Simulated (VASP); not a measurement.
# Cs2SeBr6 (Fm-3m) in VASP: a series of runs

The runs below take Cs2SeBr6 through single point, with PBEsol.

All numbers are computed with VASP 6.6.1; they aren't measurements. Logs are shortened: lines on timing, memory, paths and dates and some standing lists are left out, and cuts for length are marked.

## 1. The structure

It takes space group Fm-3m (No. 225, cubic). Conventional cell: a = 10.550 Å, b = 10.550 Å, c = 10.550 Å, α = 90.00°, β = 90.00°, γ = 90.00°. Se (site symmetry m-3m) is surrounded by 6 Br at 2.48 Å. Cs (site symmetry -43m) is surrounded by 12 Br at 3.73 Å. Br (site symmetry 4mm) is surrounded by 1 Se at 2.48 Å.

The cell was built by a generator and needn't be a form met in nature.

## 2. Single point, PBEsol

INCAR reads:

```
SYSTEM = Cs2SeBr6
ALGO = Normal
EDIFF = 1E-7
ENCUT = 520
GGA = PS
ISIF = 2
ISMEAR = 0
LASPH = .True.
LCHARG = .True.
LELF = .True.
LREAL = .False.
LVHAR = .True.
LWAVE = .False.
NBANDS = 43
NELM = 60
PREC = Accurate
SIGMA = 0.0794
```

KPOINTS reads:

```
k-points
0
Gamma
  3 3 3
  0 0 0
```

POSCAR reads:

```
Cs2SeBr6
1.0
    0.0000000000      5.2749170000      5.2749170000
    5.2749170000      0.0000000000      5.2749170000
    5.2749170000      5.2749170000      0.0000000000
Se Cs Br
1 2 6
Direct
    0.0000000000      0.0000000000      0.0000000000
    0.2500000000      0.2500000000      0.2500000000
    0.7500000000      0.7500000000      0.7500000000
    0.7650000000      0.2350000000      0.2350000000
    0.2350000000      0.7650000000      0.2350000000
    0.2350000000      0.7650000000      0.7650000000
    0.7650000000      0.2350000000      0.7650000000
    0.2350000000      0.2350000000      0.7650000000
    0.7650000000      0.7650000000      0.2350000000
```

Potentials or basis: VASP PAW PBE potentials, release 64 (Se, Cs_sv, Br).

On the command line:

```
cat potpaw_PBE.64/Se/POTCAR potpaw_PBE.64/Cs_sv/POTCAR potpaw_PBE.64/Br/POTCAR > POTCAR
mpirun -np 1 vasp_std > vasp.out
```

OUTCAR:

```text
SYSTEM = Cs2SeBr6
   EDIFF = 1E-7
   ENCUT = 520
   GGA = PS
   ISIF = 2
   ISMEAR = 0
   LASPH = .True.
   LREAL = .False.
   NELM = 60
   PREC = Accurate

 ion  position               nearest neighbor table
   1  0.000  0.000  0.000-   4 2.48   5 2.48   6 2.48   7 2.48   8 2.48   9 2.48
   2  0.250  0.250  0.250-
   3  0.750  0.750  0.750-
   4  0.765  0.235  0.235-   1 2.48
   5  0.235  0.765  0.235-   1 2.48
   6  0.235  0.765  0.765-   1 2.48
   7  0.765  0.235  0.765-   1 2.48
   8  0.235  0.235  0.765-   1 2.48
   9  0.765  0.765  0.235-   1 2.48

  LATTYP: Found a face centered cubic cell.
 ALAT       =    10.5498340000

  Lattice vectors:

 A1 = (   0.0000000000,   5.2749170000,   5.2749170000)
 A2 = (   5.2749170000,   0.0000000000,   5.2749170000)
 A3 = (   5.2749170000,   5.2749170000,   0.0000000000)

Analysis of symmetry for initial positions (statically):
=====================================================================
 Subroutine PRICEL returns:
 Original cell was already a primitive cell.

 Routine SETGRP: Setting up the symmetry group for a
 face centered cubic supercell.

 Subroutine GETGRP returns: Found 48 space group operations
 (whereof 48 operations were pure point group operations)
 out of a pool of 48 trial point group operations.

The static configuration has the point symmetry O_h .

Analysis of symmetry for dynamics (positions and initial velocities):
=====================================================================
 Subroutine PRICEL returns:
 Original cell was already a primitive cell.

 Routine SETGRP: Setting up the symmetry group for a
 face centered cubic supercell.

 Subroutine GETGRP returns: Found 48 space group operations
 (whereof 48 operations were pure point group operations)
 out of a pool of 48 trial point group operations.

The dynamic configuration has the point symmetry O_h .

 Subroutine INISYM returns: Found 48 space group operations
 (whereof 48 operations are pure point group operations),
 and found     1 'primitive' translations

----------------------------------------------------------------------------------------

                                     Primitive cell

  volume of cell :     293.5465

  direct lattice vectors                    reciprocal lattice vectors
     0.000000000  5.274917000  5.274917000    -0.094788221  0.094788221  0.094788221
     5.274917000  0.000000000  5.274917000     0.094788221 -0.094788221  0.094788221
     5.274917000  5.274917000  0.000000000     0.094788221  0.094788221 -0.094788221

  length of vectors
     7.459859162  7.459859162  7.459859162     0.164178015  0.164178015  0.164178015

  position of ions in fractional coordinates (direct lattice)
     0.000000000  0.000000000  0.000000000
     0.250000000  0.250000000  0.250000000
     0.750000000  0.750000000  0.750000000
     0.765000000  0.235000000  0.235000000
     0.235000000  0.765000000  0.235000000
     0.235000000  0.765000000  0.765000000
     0.765000000  0.235000000  0.765000000
     0.235000000  0.235000000  0.765000000
     0.765000000  0.765000000  0.235000000

  ion indices of the primitive-cell ions
   primitive index   ion index
                 1           1
                 2           2
                 3           3
                 4           4
                 5           5
                 6           6
                 7           7
                 8           8
                 9           9

----------------------------------------------------------------------------------------

 KPOINTS: k-points

Automatic generation of k-mesh.
 Grid dimensions read from file:
 generate k-points for:    3    3    3

 Generating k-lattice:

  Cartesian coordinates                     Fractional coordinates (reciprocal lattice)
    -0.031596074  0.031596074  0.031596074     0.333333333  0.000000000  0.000000000
     0.031596074 -0.031596074  0.031596074     0.000000000  0.333333333  0.000000000
     0.031596074  0.031596074 -0.031596074     0.000000000  0.000000000  0.333333333

  Length of vectors
     0.054726005  0.054726005  0.054726005

  Shift w.r.t. Gamma in fractional coordinates (k-lattice)
     0.000000000  0.000000000  0.000000000

 Subroutine IBZKPT returns following result:
 ===========================================

 Found      4 irreducible k-points:

 Following reciprocal coordinates:
            Coordinates               Weight
  0.000000  0.000000  0.000000      1.000000
  0.333333  0.000000  0.000000      8.000000
  0.333333  0.333333  0.000000      6.000000
 -0.333333  0.333333  0.000000     12.000000
   k-points           NKPTS =      4   k-points in BZ     NKDIM =      4   number of bands    NBANDS=     43
   number of dos      NEDOS =    301   number of ions     NIONS =      9
   total plane-waves  NPLWV = 175616
   dimension x,y,z NGX =    56 NGY =   56 NGZ =   56
   dimension x,y,z NGXF=   112 NGYF=  112 NGZF=  112
   ions per type =               1   2   6
   NGX,Y,Z   is equivalent  to a cutoff of  12.48, 12.48, 12.48 a.u.
   NGXF,Y,Z  is equivalent  to a cutoff of  24.96, 24.96, 24.96 a.u.
 SYSTEM =  Cs2SeBr6
   PREC   = accura    normal or accurate (medium, high low for compatibility)
   ISTART =      0    job   : 0-new  1-cont  2-samecut
   ICHARG =      2    charge: 1-file 2-atom 10-const
   ISPIN  =      1    spin polarized calculation?
   LNONCOLLINEAR =      F non collinear calculations
   LSORBIT =      F    spin-orbit coupling
   LASPH  =      T    aspherical Exc in radial PAW
   ENCUT  =  520.0 eV  38.22 Ry    6.18 a.u.  13.87 13.87 13.87*2*pi/ulx,y,z
   NELM   =     60;   NELMIN=  2; NELMDL= -5     # of ELM steps
   EDIFF  = 0.1E-06   stopping-criterion for ELM
   LREAL  =      F    real-space projection
   EDIFFG = 0.1E-05   stopping-criterion for IOM
   NSW    =      0    number of steps for IOM
   IBRION =     -1    ionic relax: 0-MD 1-quasi-New 2-CG
   NFREE  =      0    steps in history (QN), initial steepest desc. (CG)
   ISIF   =      2    stress and relaxation
   ISYM   =      2    0-nonsym 1-usesym 2-fastsym
   POTIM  = 0.5000    time-step for ionic-motion
   TEBEG  =    0.0;   TEEND  =   0.0 temperature during run
   PSTRESS=    0.0 pullay stress
   NELECT =      66.0000    total number of electrons
   NUPDOWN=      -1.0000    fix difference up-down
   EMIN   =  10.00;   EMAX   =-10.00  energy-range for DOS
   EFERMI =   0.00;   METHOD = LEGACY
   ISMEAR =     0;   SIGMA  =   0.08  broadening in eV -4-tet -1-fermi 0-gaus
   EFERMI_NEDOS =   21; number of points for ismear=-14 and -15
   IALGO  =     38    algorithm
   IMIX   =      4    mixing-type and parameters
     AMIX     =   0.40;   BMIX     =  1.00
     AMIX_MAG =   1.60;   BMIX_MAG =  1.00
  volume/ion in A,a.u.               =      32.62       220.11
  Fermi-wavevector in a.u.,A,eV,Ry     =   0.995475  1.881176 13.482982  0.990971
  Thomas-Fermi vector in A             =   2.127498
   LORBIT       =      0    0 simple, 1 ext, 2 COOP (PROOUT), +10 PAW based schemes
   GGA     = PS    functional components
   LHFCALC =     F    Hartree Fock is set to
   AEXX    =    0.0000 exact exchange contribution
   IVDW    =     0    specifies the selected vdW correction
   LEPSILON=     F    determine dielectric tensor
   LRPA    =     F    only Hartree local field effects (RPA)
 non-spin polarized calculation
 Gauss-broadening in eV      SIGMA  =   0.08
  energy-cutoff  :      520.00
  volume of cell :      293.55
 maximum number of plane-waves:      7920
   NGX = 27   NGY = 27   NGZ = 27

 number of electron      66.0000000 magnetization

 Free energy of the ion-electron system (eV)
  ---------------------------------------------------
  ext. energy  EPLUGINS =         0.00000000
  ---------------------------------------------------
  free energy    TOTEN  =       -25.42833033 eV

  energy without entropy =      -25.42833033  energy(sigma->0) =      -25.42833033

 E-fermi :   0.6783     XC(G=0):  -8.5803

 val. band max:        0.3268717206   @ k =   0.0000   0.0000   0.0000
 cond. band min:       2.6920856844   @ k =   0.3333   0.0000   0.0000
 fundamental gap:      2.3652139638
 Fermi energy:         0.6782596210

 k-point     1 :       0.0000    0.0000    0.0000
  band No.  band energies     occupation
      1     -19.0820      2.00000
      2     -19.0595      2.00000
      3     -15.6294      2.00000
      4     -13.3121      2.00000
      5     -13.3121      2.00000
      6     -13.3121      2.00000
[... 35 lines left out ...]
     42       6.4925      0.00000
     43       6.8197      0.00000

 k-point     2 :       0.3333    0.0000    0.0000
  band No.  band energies     occupation
      1     -19.0748      2.00000
      2     -19.0637      2.00000
      3     -15.6212      2.00000
      4     -13.3981      2.00000
      5     -13.2827      2.00000
      6     -13.2827      2.00000
[... 35 lines left out ...]
     42       7.2196      0.00000
     43       7.4725      0.00000

 k-point     3 :       0.3333    0.3333    0.0000
  band No.  band energies     occupation
      1     -19.0742      2.00000
      2     -19.0633      2.00000
      3     -15.6187      2.00000
      4     -13.3253      2.00000
      5     -13.3253      2.00000
      6     -13.3214      2.00000
[... 35 lines left out ...]
     42       7.7137      0.00000
     43       7.8100      0.00000

 k-point     4 :      -0.3333    0.3333    0.0000
  band No.  band energies     occupation
      1     -19.0682      2.00000
      2     -19.0681      2.00000
      3     -15.6158      2.00000
      4     -13.3785      2.00000
      5     -13.3218      2.00000
      6     -13.2903      2.00000
[... 35 lines left out ...]
     42       7.8300      0.00000
     43       8.0775      0.00000

------------------------ aborting loop because EDIFF is reached ----------------------------------------

  FORCE on cell =-STRESS in cart. coord.  units (eV):
  Direction    XX          YY          ZZ          XY          YZ          ZX
  --------------------------------------------------------------------------------------
  -------------------------------------------------------------------------------------
  Total        5.2063005      5.2063005      5.2063005      0.0000000      0.0000000      0.0000000
  in kB       28.4159990     28.4159990     28.4159990      0.0000000      0.0000000      0.0000000
  external PRESSURE =      28.4159990 kB  Pullay stress =       0.0000000 kB

 VOLUME and BASIS-vectors are now :
 -----------------------------------------------------------------------------
  energy-cutoff  :      520.00
  volume of cell :      293.55
      direct lattice vectors                 reciprocal lattice vectors
     0.000000000  5.274917000  5.274917000    -0.094788221  0.094788221  0.094788221
     5.274917000  0.000000000  5.274917000     0.094788221 -0.094788221  0.094788221
     5.274917000  5.274917000  0.000000000     0.094788221  0.094788221 -0.094788221

 POSITION                                       TOTAL-FORCE (eV/Angst)
 -----------------------------------------------------------------------------------
      0.00000      0.00000      0.00000         0.000000     -0.000000     -0.000000
      2.63746      2.63746      2.63746         0.000000     -0.000000      0.000000
      7.91238      7.91238      7.91238        -0.000000     -0.000000      0.000000
      2.47921      5.27492      5.27492         0.952617     -0.000000      0.000000
      5.27492      2.47921      5.27492         0.000000      0.952617      0.000000
      8.07062      5.27492      5.27492        -0.952617     -0.000000      0.000000
      5.27492      8.07062      5.27492         0.000000     -0.952617      0.000000
      5.27492      5.27492      2.47921         0.000000     -0.000000      0.952617
      5.27492      5.27492      8.07062         0.000000     -0.000000     -0.952617
 -----------------------------------------------------------------------------------
    total drift:                               -0.000000     -0.000000      0.000000

  FREE ENERGIE OF THE ION-ELECTRON SYSTEM (eV)
  ---------------------------------------------------
  free  energy   TOTEN  =       -25.4283303339 eV

  energy  without entropy=      -25.4283303339  energy(sigma->0) =      -25.42833033
```

It took 99 s on 1 thread of Intel Xeon Platinum 8488C (Sapphire Rapids), shared host; peak memory 0.4 GiB.

What came out:

* Free energy: -25.4283 eV
* Pressure: 2.8 GPa
* Largest force: 0.953 eV/Å
* Band gap on the k mesh: 2.37 eV, indirect (least direct gap 2.56 eV)

Forces on the atoms (eV/Å):
```
Se   0.000  0.000  0.000
Cs   0.000  0.000  0.000
Cs   0.000  0.000  0.000
Br   0.953  0.000  0.000
Br   0.000  0.953  0.000
Br  -0.953  0.000  0.000
Br   0.000 -0.953  0.000
Br   0.000  0.000  0.953
Br   0.000  0.000 -0.953
```

Caveat: the PAW data sets were made with another functional, which shifts forces and pressure a little; spin-orbit coupling is left out, which moves the levels of the heavy elements; an odd mesh through Γ misses points on the zone boundary, where band edges often lie.

## 3. Single point, PBEsol

INCAR reads:

```
SYSTEM = Cs2SeBr6
PREC = Accurate
ENCUT = 520
EDIFF = 1E-7
ISMEAR = 0
SIGMA = 0.0794
LREAL = .False.
LASPH = .True.
NELM = 80
ALGO = Fast
ISIF = 2
LWAVE = .False.
LCHARG = .False.
GGA = PS
NBANDS = 43
```

KPOINTS reads:

```
Automatic mesh
0
Gamma
  3 3 3
  0 0 0
```

POSCAR is that of step 2.

Potentials or basis: VASP PAW PBE potentials, release 64 (Se, Cs_sv, Br).

On the command line:

```
cat potpaw_PBE.64/Se/POTCAR potpaw_PBE.64/Cs_sv/POTCAR potpaw_PBE.64/Br/POTCAR > POTCAR
mpirun -np 1 vasp_std > vasp.out
```

Wall time 81 s (1 thread of Intel Xeon Platinum 8488C (Sapphire Rapids), shared host); peak memory 0.42 GiB.

Results (log left out):

```
Free energy            : -25.4283 eV
Pressure               : 2.8 GPa
Largest force          : 0.952 eV/Å
Band gap on the k mesh : 2.37 eV, indirect (least direct gap 2.56 eV)
```

Forces in eV/Å, atoms in the order of the input:
```
Se   0.000  0.000  0.000
Cs   0.000  0.000  0.000
Cs   0.000  0.000  0.000
Br   0.952  0.000  0.000
Br   0.000  0.952  0.000
Br  -0.952  0.000  0.000
Br   0.000 -0.952  0.000
Br   0.000  0.000  0.952
Br   0.000  0.000 -0.952
```

Levels at points of the mesh, in eV from the valence-band top:
```
           k point  band 31  band 32  band 33  band 34  band 35  band 36
(0.00, 0.00, 0.00)     0.00     0.00     0.00     2.89     2.89     2.89
```

Caveat: the PAW data sets were made with another functional, which shifts forces and pressure a little; spin-orbit coupling is left out, which moves the levels of the heavy elements; an odd mesh through Γ misses points on the zone boundary, where band edges often lie.

## 4. Single point, PBEsol

INCAR reads:

```
  PREC = Accurate
  ENCUT = 520
  EDIFF = 1E-7
  ISMEAR = -1
  SIGMA = 0.01
  LREAL = F
  LASPH = T
  NELM = 100
  ALGO = Normal
  ISIF = 2
  LWAVE = F
  LCHARG = F
  GGA = PS
  NBANDS = 43
```

KPOINTS reads:

```
regular mesh
0
Gamma
  3 3 3
```

POSCAR is that of step 3.

On the command line:

```
cat potpaw_PBE.64/Se/POTCAR potpaw_PBE.64/Cs_sv/POTCAR potpaw_PBE.64/Br/POTCAR > POTCAR
mpirun -np 1 vasp_std > vasp.out
```

It took 74 s on 1 thread of Intel Xeon Platinum 8488C (Sapphire Rapids), shared host; peak memory 0.41 GiB.

It converged, with:

```yaml
Free_energy: -25.4283 eV
Pressure: 2.8 GPa
Largest_force: 0.953 eV/Å
Band_gap_on_the_k_mesh: 2.37 eV, indirect (least direct gap 2.56 eV)
```

Forces on the atoms (eV/Å):
```
Se   0.000  0.000  0.000
Cs   0.000  0.000  0.000
Cs   0.000  0.000  0.000
Br   0.953  0.000  0.000
Br   0.000  0.953  0.000
Br  -0.953  0.000  0.000
Br   0.000 -0.953  0.000
Br   0.000  0.000  0.953
Br   0.000  0.000 -0.953
```

Levels at points of the mesh, in eV from the valence-band top:
```
           k point  band 29  band 30  band 31  band 32  band 33  band 34  band 35  band 36  band 37  band 38
(0.00, 0.00, 0.00)    -0.62    -0.62     0.00     0.00     0.00     2.89     2.89     2.89     5.12     5.35
```

Caveat: the PAW data sets were made with another functional, which shifts forces and pressure a little; spin-orbit coupling is left out, which moves the levels of the heavy elements; an odd mesh through Γ misses points on the zone boundary, where band edges often lie. As with any semilocal functional, this PBEsol gap is likely too small.
